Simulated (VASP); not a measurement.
VASP runs on SnI4 (space group P-43m) share one base input (PBEsol GGA, plane waves, VASP's PBE PAW potentials (set 64)) and change the settings named in each case.

### KPOINTS
```
Automatic
0
gamma
  3 3 3
0 0 0
```

**INCAR**
```
! general
SYSTEM  = SnI4
PREC    = Accurate
ENCUT   = 300   ! plane-wave cut-off (eV)
LREAL   = F
LASPH   = T   ! aspherical one-centre terms

! electronic loop
EDIFF   = 1E-6   ! SCF stop (eV)
NELM    = 100
ALGO    = Normal
LMAXMIX = 4

! smearing
ISMEAR  = 0   ! Gaussian
SIGMA   = 0.01

! functional
GGA     = PS

! ions
ISIF    = 2   ! forces and stress, cell fixed

! output
LWAVE   = F
LCHARG  = F
```

### POSCAR
```
SnI4
1
    6.3686910000     0.0000000000     0.0000000000
    0.0000000000     6.3686910000     0.0000000000
    0.0000000000     0.0000000000     6.3686910000
Sn I
1 4
Direct
  0.0000000000   0.0000000000   0.0000000000
  0.2437800000   0.7562200000   0.7562200000
  0.7562200000   0.7562200000   0.2437800000
  0.7562200000   0.2437800000   0.7562200000
  0.2437800000   0.2437800000   0.2437800000
```

POTCAR, in this order: Sn_d I (PBE.64 set). Program: vasp_std.

```json
[
 {"change": "base run", "E(σ→0) (eV/atom)": "-2.5219", "pressure (GPa)": "-0.35"},
 {"change": "GGA removed, POTCAR Sn_d I (LDA.64 set)", "E(σ→0) (eV/atom)": "-2.7074", "pressure (GPa)": "[?]"},
 {"change": "GGA_COMPAT = .FALSE., LNONCOLLINEAR = .TRUE., LSORBIT = .TRUE., MAGMOM = 0.0 0.0 0.0 0.0 0.0 0.0 0.0 0.0 0.0 0.0 0.0 0.0 0.0 0.0 0.0, program vasp_ncl", "E(σ→0) (eV/atom)": "-2.6559", "pressure (GPa)": "[?]"},
 {"change": "KPOINTS 1×1×1 Γ-centred mesh", "E(σ→0) (eV/atom)": "-2.2200", "pressure (GPa)": "1.91"}
]
```

Question: Complete the blanks.

Answer: 
- GGA removed, POTCAR Sn_d I (LDA.64 set), pressure (GPa): -1.19
- GGA_COMPAT = .FALSE., LNONCOLLINEAR = .TRUE., LSORBIT = .TRUE., MAGMOM = 0.0 0.0 0.0 0.0 0.0 0.0 0.0 0.0 0.0 0.0 0.0 0.0 0.0 0.0 0.0, program vasp_ncl, pressure (GPa): -0.14

Energies of different potentials or functionals have different zeros.  Unless said otherwise, spin-orbit coupling is left out, though it shifts the bands of the heavy elements here. At 300 eV the pressure can carry a Pulay error.

Left out are runs that ran out of time, are held back, or changed the cell or the kind of run, fixed moments of cells without a moment, rows past the twelfth, gaps on odd meshes, pressures of charged cells and columns that move by less than the noise.

The structure comes from a computed database's SnI4 entry (P-43m); how it stands against other phases isn't given here. The cell was not relaxed at this level, its lattice was scaled by up to 2.5 %.
